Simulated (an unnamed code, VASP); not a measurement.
**Cross-check of Te2Mo between VASP and the unnamed code**

Aim: how closely do two programs agree when they are given the same cell, functional and k mesh? The cell is taken from a series of runs on this material, whose earlier steps may have relaxed, scaled, displaced or heated it; both programs get it as it stands.

Calculated with the unnamed code; plane waves, with VASP 6.6.1 beside it; PBEsol.

### 1. Starting point

The cell holds 3 atoms: 1 Mo and 2 Te. Its edges and angles: a = 3.386 Å, b = 3.386 Å, c = 31.000 Å, α = 90.0°, β = 90.0°, γ = 120.0°. Vacuum lies along c.

### 2. The unnamed code: zone-centre phonons, PBEsol, pair 1

The unnamed code runs on its PAW soft_1 files.

Second derivatives magnify differences that forces hide, and they need a tight electronic threshold.

input.yaml

```yaml
crystal:
  lattice:
    - [3.3862468047, 0.0, 0.0]
    - [-1.6931234024, 2.9325757564, 0.0]
    - [0.0, 0.0, 31.0]
  atoms:
    - { symbol: Mo, position: [0.3333333333, 0.6666666667, 0.3225806452] }
    - { symbol: Te, position: [0.6666666667, 0.3333333333, 0.3821159856] }
    - { symbol: Te, position: [0.6666666667, 0.3333333333, 0.2630453048] }
  periodic: [true, true, false]
kpoints:
  mp_grid: { grid: [9, 9, 1] }
hamiltonian:
  xc: pbesol
  pseudopotentials: { kind: paw, paw: { folder: soft_1 }, xc_functional: pbe }
scf:
  occupations: { method: fixed }
output:
  eigenvalues: true
phonons:
  method: dfpt
```

Run with:

```
$ dft run input.yaml --threads 4 --pin off --max-ram 16384MiB --backend cpu --events-out ev --progress --plain --runs-dir out
```

Numbers of over 12 decimals in the logs are rounded to 6 here.

The program printed:

```text
Warning: crystal.symmetry: narrowed to the stabiliser of the run's FFT grids — unitary ops 12 → 6. A phonons.method: dfpt run fills in the rows of the dynamical matrix that it does not solve by its symmetry operations, which is exact only for operations that map its FFT grids onto themselves: filled in by any other, the frequencies could depend on the order in which like atoms are typed, or, by more than the grids' own error, on where the crystal sits among the grids' points. Excluded: 6 operations. The run can therefore solve more perturbations, solve them on more k-points, or both, and cost more. [rest of the remark cut]
Engine: dft, aarch64-unknown-linux-gnu
Pseudopotentials: kind: paw
Pseudopotential: Mo, paw, valence charge 14, recommended cutoff 420 eV (normal), soft_1/Mo.paw
Pseudopotential: Te, paw, valence charge 16, recommended cutoff 420 eV (normal), soft_1/Te.paw
Functional definition: PBEsol
  exchange = pbesol_x
  correlation = pbesol_c
Crystal: 3 atoms, lattice volume = 307.843 Å³
Basis set: ecut = 420 eV, 6043 PW (Γ), exchange–correlation on 48×48×432 points (8 copies of the dense FFT grid, shifted against one another)
Bands: 28, of which v1, the nominal top of the filled ones, is band 23 counted from 1 (22 counted from 0)
Symmetry: 12 space group operations
k-points: 25 of 81 (irreducible under 2 space group operations, time reversal used)
Non-local potential: Mo, projectors of the file, l = 0: 3, l = 1: 2, l = 2: 2, l = 3: 1
Non-local potential: Te, projectors of the file, l = 0: 2, l = 1: 2, l = 2: 2, l = 3: 1
PAW form: soft (Blöchl's): semilocal exchange-correlation on the pseudo side does not see the compensation charge
PAW frozen core: Mo, regenerated for the run's functional, and the local potential with it (the file was generated under x = pbe(κ = 0.804, μ = 0.219515), c = pbe(β = 0.066725))
PAW frozen core: Te, regenerated for the run's functional, and the local potential with it (the file was generated under x = pbe(κ = 0.804, μ = 0.219515), c = pbe(β = 0.066725))
PAW one-centre angular grid: Mo, 590 points (default); XC on 64 Gauss nodes
PAW one-centre angular grid: Te, 590 points (default); XC on 64 Gauss nodes
Initial density: superposition of atomic densities (neutral atoms: chi_scale 0, normalization atom)
Initial wavefunctions: pseudopotential atomic-orbital guess
Functional: x = pbesol(κ = 0.804, μ = 0.123457), c = pbesol(β = 0.046)
SCF iter   1: F=—  HF=-18702.154754 eV  |F-HF|=—  |Δ(HF+E_count)|=         —  Δρ=2.33e-2  dr2=2.35e0  ethr=3.10e-3  ⟨swp⟩=7.4  Hψ=3540  notcnv=0  defer=69
preconditioner: auto → Resta (q_TF=auto, 1.987 Å⁻¹)  ε∞=2.3  [insulator: Δε(μ)=1.371 eV  Ē_g=7.993 eV  n_scr=18 (ndim 8)  ℏωp=9.0 eV  f_vac=0.741  ε∞_Penn≈2.3  vacuum switching on, ρ_ref=4.6e-3 e/Å³]
SCF iter   2: F=—  HF=-18701.525752 eV  |F-HF|=—  |Δ(HF+E_count)|=   6.29e-1  Δρ=9.33e-3  dr2=9.11e-1  ethr=3.10e-3  ⟨swp⟩=4.0  Hψ=1570  notcnv=0  defer=67
SCF iter   3: F=—  HF=-18701.547118 eV  |F-HF|=—  |Δ(HF+E_count)|=   2.14e-2  Δρ=1.11e-2  dr2=1.16e0  ethr=1.98e-3  ⟨swp⟩=4.2  Hψ=1242  notcnv=0  defer=74
SCF iter   4: F=—  HF=-18701.413480 eV  |F-HF|=—  |Δ(HF+E_count)|=   1.34e-1  Δρ=3.00e-3  dr2=1.87e-2  ethr=1.98e-3  ⟨swp⟩=2.9  Hψ=1103  notcnv=0  defer=71
SCF iter   5: F=—  HF=-18701.417809 eV  |F-HF|=—  |Δ(HF+E_count)|=   4.33e-3  Δρ=1.77e-3  dr2=1.85e-2  ethr=4.06e-5  ⟨swp⟩=4.0  Hψ=1620  notcnv=0  defer=75
SCF iter   6: F=—  HF=-18701.415369 eV  |F-HF|=—  |Δ(HF+E_count)|=   2.44e-3  Δρ=6.08e-4  dr2=1.62e-3  ethr=4.01e-5  ⟨swp⟩=3.0  Hψ=966  notcnv=0  defer=75
SCF iter   7: F=—  HF=-18701.415057 eV  |F-HF|=—  |Δ(HF+E_count)|=   3.12e-4  Δρ=7.80e-5  dr2=2.67e-5  ethr=3.52e-6  ⟨swp⟩=3.9  Hψ=1664  notcnv=0  defer=75
SCF iter   8: F=—  HF=-18701.415055 eV  |F-HF|=—  |Δ(HF+E_count)|=   2.39e-6  Δρ=2.36e-5  dr2=3.09e-6  ethr=5.80e-8  ⟨swp⟩=4.5  Hψ=1673  notcnv=0  defer=70
SCF iter   9: F=—  HF=-18701.415050 eV  |F-HF|=—  |Δ(HF+E_count)|=   5.07e-6  Δρ=1.69e-5  dr2=1.24e-6  ethr=6.71e-9  ⟨swp⟩=3.2  Hψ=1311  notcnv=0  defer=74
SCF iter  10: F=—  HF=-18701.415050 eV  |F-HF|=—  |Δ(HF+E_count)|=   2.27e-7  Δρ=9.84e-7  dr2=2.89e-9  ethr=2.71e-9  ⟨swp⟩=3.9  Hψ=1399  notcnv=0  defer=74
SCF iter  11: F=—  HF=-18701.415050 eV  |F-HF|=—  |Δ(HF+E_count)|=   2.79e-9  Δρ=2.83e-7  dr2=3.83e-10  ethr=6.29e-12  ⟨swp⟩=4.1  Hψ=1730  notcnv=0  defer=74
SCF iter  12: F=-18701.415050 eV  HF=-18701.415050 eV  |F-HF|=7.28e-11  |Δ(HF+E_count)|=  1.42e-10  Δρ=1.02e-7  dr2=3.62e-11  ethr=1.00e-12  ⟨swp⟩=29.0  Hψ=7582  notcnv=0
SCF 1 converged in 12 iterations: F = -18701.415050 eV  dr2 = 3.62e-11
  greatest PAW one-centre occupation: 0.999 electrons in one spin orbital (limit 2), on the Mo atom at site 0 (counted from 0), in its partial waves of l = 0
DFPT response loops at Γ: preconditioner auto → none (the input reference at scf.mixing.eps_inf says where Resta's filter doesn't serve); β = 0.50; Broyden in place of MSR1
SCF converged after 12 iterations
Free energy (F): -18701.415050 eV
Harris-Foulkes:  -18701.415050 eV  (|F-HF|=7.28e-11)
Internal energy: -18701.415050 eV  (E = F + TS)
E sigma→0 (E₀):  -18701.415050 eV
Fermi energy:    -4.762585 eV
--- Per-component energies (eV) ---
  E_band       = -1359.470228
  E_kinetic    = 772.189332
  E_local      = -117199.426529  (includes V_loc(G=0)·N_el)
  E_nonlocal   = 289.647447
  E_hartree    = 58080.043886
  E_xc         = -419.795271
  E_vxc        = -425.084176  (∫ρ·V_xc dr)
  E_paw        = -12343.788012  (= ΣΔE_a)
  E_vpaw       = -956.884536  (= ΣTr[D̂ρ^β])
  E_aug_tail   = 0.000220  (compensation charges beyond the density's cutoff)
  E_ewald      = 52118.754955
  E_core_change = 0.958922  (= ΣΔE_core)
  E_smearing   = -0.000000  (= −TS)
  E_closure    = -0.000000  (closes the sum)
  Σ components = -18701.415050   (vs F -18701.415050, Δ=0.00e0)
--- Band table (eV; the first three rows and the last of 25) ---
  k-point 0: bands = [... 19 lower, -6.2555, -5.7283, -5.4378, -5.4378, -1.1708 (-1.1708°), -1.1708 (-1.1708°), -0.8975, -0.8975, ... 1 higher]
  k-point 1: bands = [... 19 lower, -6.0869, -5.6922, -5.6794, -5.4725, -1.9968, -1.9364, -1.3256 (-1.3256°), -1.0693, ... 1 higher]
  k-point 2: bands = [... 19 lower, -6.2037, -5.9957, -5.7706, -5.6361, -3.2377, -2.4592, -2.1302, -0.9225, ... 1 higher]
  k-point 24: bands = [... 19 lower, -7.8817, -7.1926, -6.1780, -5.1335, -3.5710, -2.7329, -2.6703, -1.1027, ... 1 higher]
  ° read free of the cell's end (the report's vacuum.weakly_bound_levels)
--- Phonons (Γ-DFPT): 6 representative perturbations + reference, on 25 of 81 k-points (Σ response iterations 25) ---
  ASR residual: 3.539e-4 → 0.000e0 eV/Å²; symmetrization residual: 2.197e-5 eV/Å²
  The last average, over the group as it would stand without the narrowing to the FFT grids, took up to 3.678e-6 eV/Å² of the zone centre's force constants
  ASR residual per site (eV/Å²): 3.54e-4 6.61e-5 6.83e-5
  Γ frequencies (cm⁻¹): 0.00 0.00 0.00 118.61 118.61 173.83 239.99 239.99 297.51
  non-analytic LO–TO correction: not included (Born effective charges unavailable; polar crystals: no LO–TO splitting at Γ)
```

It took 48 s on 4 threads of Arm Neoverse V1, shared host; peak memory 1.1 GiB.

The column dr2 measures how far the density is from self-consistency, as an energy; F and HF (Harris–Foulkes) agree once it is small.

[end of part 1 of 3]

[Lines on the potential files, build, host, timing and source positions are cut from VASP's logs without a mark.]

[Logs are printed without paths, hosts, clocks, repeated set-up lines and the standing remarks that a program may print on its own settings, such as how far it seeks lower states.]

[Hosts, paths, dates, database ids (printed as entryN), source tags and the programs' standing remarks are cut or masked in the printed files.]

[VASP runs that did not converge can be left out without a line of their own.]
